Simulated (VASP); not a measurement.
Computed with PBE GGA, VASP's PBE PAW potentials (set 64) (plane waves; VASP).

The input files of a VASP run:

### INCAR
```
GGA = PE   ! PBE
LORBIT = 11   ! lm-projected
ISYM = 0
LASPH = .TRUE.   ! aspherical one-centre terms
PREC = Normal
LHYPERFINE = .TRUE.
LCHARG = .FALSE.
ENCUT = 400
NELM = 100   ! most electronic steps
NELMIN = 4
LWAVE = .FALSE.
EDIFF = 1E-6
ALGO = Fast   ! Davidson, then RMM-DIIS
ISPIN = 2
SIGMA = 0.05   ! width (eV)
LREAL = Auto
NUPDOWN = 2
ISMEAR = 0
SYSTEM = C62Si
MAGMOM = 63*0.0317
NELECT = 254.0
```

KPOINTS:
```
kpoints
0
G
 1 1 1
0 0 0
```

### POSCAR
```
C62Si
1
    7.1465551589     0.0000000000     0.0000000000
    0.0000000000     7.1465551589     0.0000000000
    0.0000000000     0.0000000000     7.1465551589
C Si
62 1
Direct
  0.4969774089   0.0003619299   0.0005814085
  0.6204977950   0.1303996751   0.1310954416
  0.7469905576   0.2525948235   0.0052488908
  0.8691235241   0.3788794910   0.1311349075
  0.7469778031   0.0049162499   0.2533681076
  0.8692528585   0.1303060462   0.3800839245
  0.9945261702   0.0051179581   0.0055796536
  0.1186814095   0.1262251322   0.1271503563
  0.2455226828   0.2492615960   0.9983949289
  0.3680562951   0.3737267078   0.1216727648
  0.4998276072   0.4996557584   0.9994206872
  0.6255618297   0.6311815836   0.1219054087
  0.7505195999   0.7540400728   0.9984820372
  0.8732126879   0.8807412990   0.1271819905
  0.2459085036   0.9981668046   0.2497435968
  0.3685361239   0.1214241399   0.3748715225
  0.4835208422   0.2505858825   0.2497753096
  0.7500091725   0.5162042574   0.2492770162
  0.8779912069   0.6308435233   0.3749462240
  0.5001401582   0.9991823541   0.5003020267
  0.6258871124   0.1210564243   0.6322731421
  0.7488365847   0.2512626868   0.5165748765
  0.8786452613   0.3734694469   0.6324421902
  0.7502040068   0.9980223111   0.7543887724
  0.8732872922   0.1262155572   0.8817309687
  0.9994738977   0.5029059659   0.0005150221
  0.1217497027   0.6262227630   0.1225611742
  0.2501911600   0.7495108599   0.9953054003
  0.3732514912   0.8776457411   0.1226535462
  0.9947994083   0.2525475705   0.2533339941
  0.1230529403   0.3761472703   0.3765870684
  0.2448520783   0.5021314226   0.2445353464
  0.3747541389   0.6243000494   0.3603787050
  0.4976353023   0.7546008394   0.2446664936
  0.6234290592   0.8763527374   0.3766639489
  0.9992912931   0.0004847540   0.5026685313
  0.1220437716   0.1218655843   0.6273711682
  0.2455455730   0.2447423063   0.5020490771
  0.3735007228   0.3594938444   0.6276955364
  0.6399241190   0.6250364192   0.6272373173
  0.7550036884   0.7541425440   0.5021480414
  0.8775704613   0.8774779862   0.6272640929
  0.2503085935   0.9948636068   0.7498055332
  0.3729188279   0.1216776227   0.8784917423
  0.4978897059   0.2445248014   0.7550607140
  0.6234991198   0.3761616573   0.8775899350
  0.7553516142   0.5019737789   0.7553121000
  0.8778385756   0.6264770730   0.8785947701
  0.0014850570   0.7537769831   0.2495923806
  0.1242777486   0.8751464941   0.3742728331
  0.0005521976   0.4993985579   0.5003431809
  0.1287406856   0.6230244855   0.6236456183
  0.2543819424   0.7452502623   0.4969105236
  0.3766272384   0.8706960091   0.6236175782
  0.0017268747   0.2494113712   0.7545010806
  0.1239321848   0.3727632415   0.8765620114
  0.2543843356   0.4968266784   0.7458941696
  0.3764192317   0.6231867490   0.8717861406
  0.5030049432   0.7452681190   0.7459528393
  0.6264388221   0.8753464452   0.8764602305
  0.0048117687   0.7493970216   0.7498200404
  0.1289556446   0.8705173806   0.8714369636
  0.5618345857   0.4377842920   0.4383839975
```

POTCAR, in this order: C Si (PBE.64 set). Program: vasp_gam. Read from the step before: WAVECAR.

What VASP printed:

### OSZICAR
```
       N       E                     dE             d eps       ncg     rms          rms(c)
DAV:   1    -0.534355810399E+03   -0.53436E+03   -0.59132E-04   840   0.410E-02    0.702E-02
RMM:   2    -0.534355713460E+03    0.96939E-04   -0.41134E-04   698   0.340E-02    0.376E-02
RMM:   3    -0.534355773900E+03   -0.60440E-04   -0.89727E-05   716   0.218E-02    0.481E-02
RMM:   4    -0.534355752881E+03    0.21018E-04   -0.30185E-05   683   0.103E-02    0.632E-03
RMM:   5    -0.534355753205E+03   -0.32365E-06   -0.52787E-06   585   0.486E-03
   1 F= -.53435575E+03 E0= -.53434658E+03  d E =-.183393E-01  mag=     2.0000
```

### OUTCAR
```
------------------------ aborting loop because EDIFF is reached ----------------------------------------
  FORCE on cell =-STRESS in cart. coord.  units (eV):
  Direction    XX          YY          ZZ          XY          YZ          ZX
  --------------------------------------------------------------------------------------
  Total       34.6774481     33.4315392     36.9461665     12.5319394    -13.5101932     14.0482905
  in kB      152.2185088    146.7495250    162.1771689     55.0096165    -59.3037138     61.6657209
  external PRESSURE =     153.7150676 kB  Pullay stress =       0.0000000 kB
  volume of cell :      365.00
      direct lattice vectors                 reciprocal lattice vectors
     7.146555159  0.000000000  0.000000000     0.139927556  0.000000000  0.000000000
     0.000000000  7.146555159  0.000000000     0.000000000  0.139927556  0.000000000
     0.000000000  0.000000000  7.146555159     0.000000000  0.000000000  0.139927556
 POSITION                                       TOTAL-FORCE (eV/Angst)
 -----------------------------------------------------------------------------------
      3.55168      0.00259      0.00416         0.007159      0.005081     -0.004125
      4.43442      0.93191      0.93688        -0.005495     -0.004327     -0.005299
      5.33841      1.80518      0.03751         0.001956     -0.009473      0.000481
      6.21124      2.70768      0.93716         0.002774     -0.003449     -0.002640
      5.33832      0.03513      1.81071        -0.008479      0.007459     -0.002136
      6.21216      0.93124      2.71629        -0.001554     -0.001145      0.000648
      7.10744      0.03658      0.03988         0.001154      0.006663     -0.000932
      0.84816      0.90207      0.90869         0.002214      0.000571      0.001881
      1.75464      1.78136      7.13508         0.005976      0.000009     -0.003276
      2.63033      2.67086      0.86954        -0.001647     -0.011736      0.001756
      3.57205      3.57082      7.14242         0.007435     -0.009776     -0.000857
      4.47061      4.51077      0.87120         0.002316     -0.002085      0.005397
      5.36363      5.38879      7.13571        -0.000169     -0.002618     -0.002063
      6.24046      6.29427      0.90891        -0.002531      0.001019      0.004975
      1.75740      7.13345      1.78481         0.002640     -0.003338      0.006140
      2.63376      0.86776      2.67904        -0.004593      0.006334     -0.007858
      3.45551      1.79083      1.78503         0.007776      0.007547      0.003507
      5.35998      3.68908      1.78147         0.008239     -0.008938      0.000660
      6.27461      4.50836      2.67957        -0.000006      0.000876      0.001980
      3.57428      7.14071      3.57544        -0.003712      0.007006      0.000379
      4.47294      0.86514      4.51857        -0.003686     -0.000635      0.006683
      5.35160      1.79566      3.69173         0.000037      0.015032     -0.004976
      6.27929      2.66902      4.51978        -0.000721      0.004244      0.001741
      5.36137      7.13242      5.39128         0.000326     -0.002035     -0.006698
      6.24100      0.90201      6.30134        -0.000707     -0.007048     -0.002144
      7.14280      3.59405      0.00368         0.000586      0.008294     -0.009626
      0.87009      4.47534      0.87589        -0.001443      0.000668     -0.001654
      1.78800      5.35642      7.11300        -0.006241     -0.000351     -0.007494
      2.66746      6.27214      0.87655        -0.000226      0.002624      0.000702
      7.10939      1.80485      1.81047        -0.004261      0.006539     -0.002161
      0.87940      2.68816      2.69130        -0.010661      0.005182      0.010589
      1.74985      3.58851      1.74759        -0.004284     -0.000018      0.000615
      2.67820      4.46159      2.57547        -0.005334     -0.004632      0.000320
      3.55638      5.39280      1.74852         0.003095      0.000727      0.002444
      4.45537      6.26290      2.69185        -0.001332      0.005457      0.006188
      7.14149      0.00346      3.59235         0.001197      0.001427      0.011590
      0.87219      0.87092      4.48354        -0.003099     -0.000005      0.004151
      1.75480      1.74906      3.58792         0.000056      0.001135     -0.005071
      2.66924      2.56914      4.48586        -0.012924     -0.006568      0.004050
      4.57325      4.46686      4.48259         0.008917     -0.002816     -0.006579
      5.39568      5.38952      3.58863         0.001279      0.002955      0.000982
      6.27161      6.27094      4.48278         0.001516     -0.003565      0.000673
      1.78884      7.10985      5.35853        -0.003196     -0.003030      0.001988
      2.66508      0.86958      6.27819         0.001203      0.001028     -0.000593
      3.55820      1.74751      5.39608         0.006137     -0.003124     -0.001960
      4.45587      2.68826      6.27174         0.010929     -0.014993     -0.001566
      5.39816      3.58738      5.39788         0.011665      0.000159      0.002525
      6.27352      4.47715      6.27893         0.008062     -0.011397     -0.000638
      0.01061      5.38691      1.78373         0.006234      0.001603      0.009425
      0.88816      6.25428      2.67476        -0.002621     -0.005617      0.006837
      0.00395      3.56898      3.57573        -0.003349      0.004006      0.005375
      0.92005      4.45248      4.45692        -0.001685      0.005257      0.000152
      1.81795      5.32597      3.55120        -0.009909      0.002969     -0.003312
      2.69159      6.22248      4.45672        -0.004873     -0.000477      0.001385
      0.01234      1.78243      5.39208         0.006323      0.005940     -0.002940
      0.88569      2.66397      6.26440         0.002099     -0.000594     -0.001510
      1.81797      3.55060      5.33057        -0.004283     -0.001717     -0.009097
      2.69010      4.45364      6.23027         0.004117     -0.005489     -0.003066
      3.59475      5.32610      5.33099         0.001106      0.001795     -0.006359
      4.47688      6.25571      6.26367        -0.003163     -0.000800     -0.001573
      0.03439      5.35561      5.35863         0.003201      0.004430      0.000607
      0.92159      6.22120      6.22777        -0.002520      0.003526     -0.006467
      4.01518      3.12865      3.13294        -0.009021      0.004235      0.007842
 -----------------------------------------------------------------------------------
    total drift:                                0.023407     -0.035732     -0.018011
  FREE ENERGIE OF THE ION-ELECTRON SYSTEM (eV)
  ---------------------------------------------------
  free  energy   TOTEN  =      -534.3557532051 eV

  energy  without entropy=     -534.3374139016  energy(sigma->0) =     -534.34658355

 total charge

# of ion       s       p       d       tot
------------------------------------------
    1        0.833   1.770   0.000   2.603
    2        0.832   1.736   0.000   2.569
    3        0.831   1.764   0.000   2.595
    4        0.833   1.737   0.000   2.570
    5        0.830   1.764   0.000   2.594
    6        0.831   1.736   0.000   2.567
    7        0.835   1.775   0.000   2.610
    8        0.831   1.767   0.000   2.598
    9        0.830   1.786   0.000   2.616
   10        0.831   1.777   0.000   2.609
   11        0.827   1.762   0.000   2.589
   12        0.832   1.775   0.000   2.607
   13        0.830   1.783   0.000   2.614
   14        0.831   1.767   0.000   2.598
   15        0.830   1.781   0.000   2.611
   16        0.831   1.772   0.000   2.603
   17        0.834   1.779   0.000   2.613
   18        0.836   1.775   0.000   2.611
   19        0.831   1.772   0.000   2.603
   20        0.826   1.761   0.000   2.587
   21        0.831   1.775   0.000   2.606
...
```
(Selected blocks of OUTCAR.)

At this cut-off the stress carries a Pulay error, which pulls relaxed volumes low. The cell is charged, with a uniform compensating background. Its total energy and pressure therefore depend on the arbitrary zero of the average potential and hold spurious interactions between periodic images, so the large pressure printed here isn't a physical pressure of the defect. The supercell is sampled at Γ alone, which is coarse: total energies, pressure and levels can be off, energies of defects by several tenths of an eV.

The cell is a supercell with a defect, built from C (diamond): Si_C-vac_C, charge -2. NUPDOWN = 2 holds it in a triplet, which is an excited state at this charge: the highest filled spin-up level (13.70 eV) lies far above the lowest empty spin-down level (10.95 eV). The ground state is a singlet, so the energy, forces and stress here aren't those of the ground state.
